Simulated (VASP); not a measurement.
Data:

```
CELL_PARAMETERS angstrom
      9.17585    -4.80660     0.00041
      9.17585     4.80660     0.00041
      6.65764     0.00000     7.93570
ATOMIC_POSITIONS crystal
  Mg 0.42750 0.42769 0.42343
  Al 0.17600 0.17600 0.17600
  Al 0.07400 0.07400 0.07400
  Al 0.32160 0.33055 0.32053
  Al 0.42600 0.42600 0.92600
  Al 0.17600 0.17600 0.67600
  Al 0.07400 0.07400 0.57400
  Al 0.32400 0.32400 0.82400
  Al 0.42600 0.92600 0.42600
  Al 0.17600 0.67600 0.17600
  Al 0.07400 0.57400 0.07400
  Al 0.32400 0.82400 0.32400
  Al 0.42600 0.92600 0.92600
  Al 0.17600 0.67600 0.67600
  Al 0.07922 0.57112 0.57657
  Al 0.32400 0.82400 0.82400
  Al 0.92600 0.42600 0.42600
  Al 0.67600 0.17600 0.17600
  Al 0.57400 0.07400 0.07400
  Al 0.82400 0.32400 0.32400
  Al 0.92600 0.42600 0.92600
  Al 0.67600 0.17600 0.67600
  Al 0.57150 0.07890 0.56904
  Al 0.82400 0.32400 0.82400
  Al 0.92600 0.92600 0.42600
  Al 0.67600 0.67600 0.17600
  Al 0.57774 0.56742 0.07779
  Al 0.82400 0.82400 0.32400
  Al 0.92600 0.92600 0.92600
  Al 0.67600 0.67600 0.67600
  Al 0.57400 0.57400 0.57400
  Al 0.82400 0.82400 0.82400
  O  0.22200 0.02800 0.37500
  O  0.02800 0.37500 0.22200
  O  0.27800 0.47200 0.12500
  O  0.12500 0.27800 0.47200
  O  0.47200 0.12500 0.27800
  O  0.37500 0.22200 0.02800
  O  0.22200 0.02800 0.87500
  O  0.02800 0.37500 0.72200
  O  0.27827 0.47585 0.62657
  O  0.12500 0.27800 0.97200
  O  0.47200 0.12500 0.77800
  O  0.37327 0.22831 0.52857
  O  0.22554 0.52267 0.37548
  O  0.02800 0.87500 0.22200
  O  0.27800 0.97200 0.12500
  O  0.12500 0.77800 0.47200
  O  0.46725 0.63020 0.27601
  O  0.37500 0.72200 0.02800
  O  0.22200 0.52800 0.87500
  O  0.02800 0.87500 0.72200
  O  0.27800 0.97200 0.62500
  O  0.12500 0.77800 0.97200
  O  0.47200 0.62500 0.77800
  O  0.37500 0.72200 0.52800
  O  0.72200 0.02800 0.37500
  O  0.53254 0.37637 0.21884
  O  0.77800 0.47200 0.12500
  O  0.62413 0.28222 0.46784
  O  0.97200 0.12500 0.27800
  O  0.87500 0.22200 0.02800
  O  0.72200 0.02800 0.87500
  O  0.52800 0.37500 0.72200
  O  0.77800 0.47200 0.62500
  O  0.62500 0.27800 0.97200
  O  0.97200 0.12500 0.77800
  O  0.87500 0.22200 0.52800
  O  0.72200 0.52800 0.37500
  O  0.52800 0.87500 0.22200
  O  0.77800 0.97200 0.12500
  O  0.62500 0.77800 0.47200
  O  0.97200 0.62500 0.27800
  O  0.87500 0.72200 0.02800
  O  0.72200 0.52800 0.87500
  O  0.52800 0.87500 0.72200
  O  0.77800 0.97200 0.62500
  O  0.62500 0.77800 0.97200
  O  0.97200 0.62500 0.77800
  O  0.87500 0.72200 0.52800
```
Cell charge -2.

These are PBE GGA, VASP's PBE PAW potentials (set 64) (plane waves; VASP) values and carry that method's errors. Run with PREC = Normal, LREAL = Auto, ISYM = 0, NELECT = 385.0, EDIFF = 1E-5, 400 eV cut-off, 1×1×1 Γ-centred mesh, Gaussian smearing of 0.050 eV, potentials Mg Al O. Starting moments (MAGMOM): 80*0.0125. The cell's moment is fixed (NUPDOWN = 1).

The cell is charged, with a uniform compensating background. The supercell is sampled at Γ alone, which is coarse: total energies, pressure and levels can be off, energies of defects by several tenths of an eV.

Problem. The ions are relaxed. Give the cell that the relaxation ends in.

Solution. 
```
CELL_PARAMETERS angstrom
      9.17585    -4.80660     0.00041
      9.17585     4.80660     0.00041
      6.65764     0.00000     7.93570
ATOMIC_POSITIONS crystal
  Mg 0.42880 0.42912 0.42839
  Al 0.17605 0.17635 0.17587
  Al 0.07394 0.07400 0.07379
  Al 0.32598 0.32627 0.32601
  Al 0.42530 0.42673 0.92684
  Al 0.17705 0.17580 0.67542
  Al 0.07520 0.07342 0.57377
  Al 0.32274 0.32477 0.82410
  Al 0.42664 0.92708 0.42509
  Al 0.17571 0.67575 0.17680
  Al 0.07321 0.57410 0.07508
  Al 0.32452 0.82463 0.32249
  Al 0.42724 0.92622 0.92514
  Al 0.17570 0.67451 0.67754
  Al 0.07695 0.57238 0.57270
  Al 0.32396 0.82386 0.82405
  Al 0.92686 0.42538 0.42643
  Al 0.67555 0.17716 0.17551
  Al 0.57394 0.07540 0.07312
  Al 0.82425 0.32288 0.32428
  Al 0.92559 0.42727 0.92581
  Al 0.67771 0.17579 0.67408
  Al 0.57289 0.07712 0.57187
  Al 0.82438 0.32407 0.82357
  Al 0.92598 0.92561 0.42705
  Al 0.67428 0.67798 0.17534
  Al 0.57226 0.57315 0.07651
  Al 0.82377 0.82446 0.32371
  Al 0.92610 0.92628 0.92594
  Al 0.67655 0.67668 0.67627
  Al 0.57384 0.57393 0.57366
  Al 0.82397 0.82404 0.82356
  O  0.22199 0.02843 0.37438
  O  0.02812 0.37478 0.22184
  O  0.27738 0.47185 0.12552
  O  0.12551 0.27763 0.47161
  O  0.47174 0.12581 0.27724
  O  0.37463 0.22222 0.02797
  O  0.22130 0.02829 0.87511
  O  0.02771 0.37472 0.72223
  O  0.26692 0.47569 0.63665
  O  0.12386 0.27852 0.97294
  O  0.47083 0.12575 0.77824
  O  0.37457 0.21446 0.52999
  O  0.21439 0.53048 0.37429
  O  0.02810 0.87540 0.22114
  O  0.27841 0.97328 0.12355
  O  0.12547 0.77888 0.47068
  O  0.47547 0.63721 0.26646
  O  0.37464 0.72258 0.02726
  O  0.22114 0.52955 0.87738
  O  0.02878 0.87462 0.72197
  O  0.27755 0.96925 0.62580
  O  0.12459 0.77898 0.97197
  O  0.47212 0.62495 0.77835
  O  0.37529 0.72178 0.52783
  O  0.72240 0.02779 0.37433
  O  0.53028 0.37483 0.21390
  O  0.77851 0.47104 0.12523
  O  0.63686 0.26698 0.47522
  O  0.97310 0.12398 0.27812
  O  0.87536 0.22137 0.02795
  O  0.72208 0.02887 0.87434
  O  0.52798 0.37546 0.72136
  O  0.77858 0.47215 0.62467
  O  0.62607 0.27769 0.96885
  O  0.97209 0.12474 0.77869
  O  0.87752 0.22124 0.52916
  O  0.72149 0.52812 0.37507
  O  0.52932 0.87775 0.22087
  O  0.77885 0.97220 0.12442
  O  0.62489 0.77861 0.47188
  O  0.96903 0.62610 0.27739
  O  0.87448 0.72228 0.02855
  O  0.72142 0.52847 0.87501
  O  0.52831 0.87552 0.72102
  O  0.78042 0.96812 0.62639
  O  0.62670 0.78054 0.96754
  O  0.96809 0.62667 0.78024
  O  0.87534 0.72146 0.52820
```
Cell charge -2. The cell ends with 1.00 μB, on the first 30 sites 0.00 0.01 0.01 0.01 0.01 0.01 0.01 0.01 0.01 0.01 0.01 0.01 0.01 0.01 0.01 0.01 0.01 0.01 0.01 0.01 0.01 0.01 0.01 0.01 0.01 0.01 0.01 0.01 0.01 0.01 μB.

Problem. How much energy does the relaxation gain?

Solution. The energy (σ→0) changes by -12.2 meV/atom, in 12 ionic steps.

The cell is a supercell with a defect, built from Al2O3 (corundum): Mg_Al, charge -2.
